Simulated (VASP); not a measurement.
```
Ru16C
1.0
    5.43202     0.00000     0.00000
    2.71601     4.70427     0.00000
    0.00000     0.00000    20.40665
Ru C
16 1
Direct
  0.83333   0.33333   0.34280
  0.33333   0.33333   0.34280
  0.83333   0.83333   0.34280
  0.33333   0.83333   0.34280
  0.00000   0.00000   0.44760
  0.50000   0.00000   0.44760
  0.00000   0.50000   0.44760
  0.50000   0.50000   0.44760
  0.83333   0.33333   0.55240
  0.33333   0.33333   0.55240
  0.83333   0.83333   0.55240
  0.33333   0.83333   0.55240
  0.00000   0.00000   0.65720
  0.50000   0.00000   0.65720
  0.00000   0.50000   0.65720
  0.50000   0.50000   0.65720
  0.00000   0.00000   0.76592
```

Method: PBE GGA, VASP's PBE PAW potentials (set 64) (plane waves; VASP). Settings: PREC = Normal, EDIFF = 1E-5, 400 eV cut-off, 6×6×1 Γ-centred mesh, first-order Methfessel-Paxton smearing of 0.10 eV, potentials Ru C.

Question: The ions are relaxed. Which structure does the run end with?

Answer: 
```
Ru16C
1.0
    5.43202     0.00000     0.00000
    2.71601     4.70427     0.00000
    0.00000     0.00000    20.40665
Ru C
16 1
Cartesian
  5.43202   1.56586   7.05590
  2.71601   1.56809   7.08679
  6.79195   3.92134   7.05590
  4.07208   3.92134   7.05590
  0.00000   0.00000   9.13792
  5.43202   4.70371   9.13004
  6.78955   2.35241   9.13004
  4.07449   2.35241   9.13004
  5.43202   1.55609  11.26400
  2.71601   1.56809  11.26345
  6.80042   3.92622  11.26400
  4.06362   3.92622  11.26400
  0.00000   0.00000  13.67661
  2.71601   0.00640  13.33110
  1.36355   2.34893  13.33110
  4.06847   2.34893  13.33110
  0.00000   0.00000  15.37503
```

Question: How much energy does the relaxation gain?

Answer: The energy (σ→0) changes by -124.5 meV/atom, in 17 ionic steps.

The cell is a thin slab with vacuum, built from Ru (hcp): (001) face, C adsorbed on top of a Ru atom. Symmetry keeps C on this site during the relaxation, so it can't slide to a hollow site, which carbon prefers on this face.
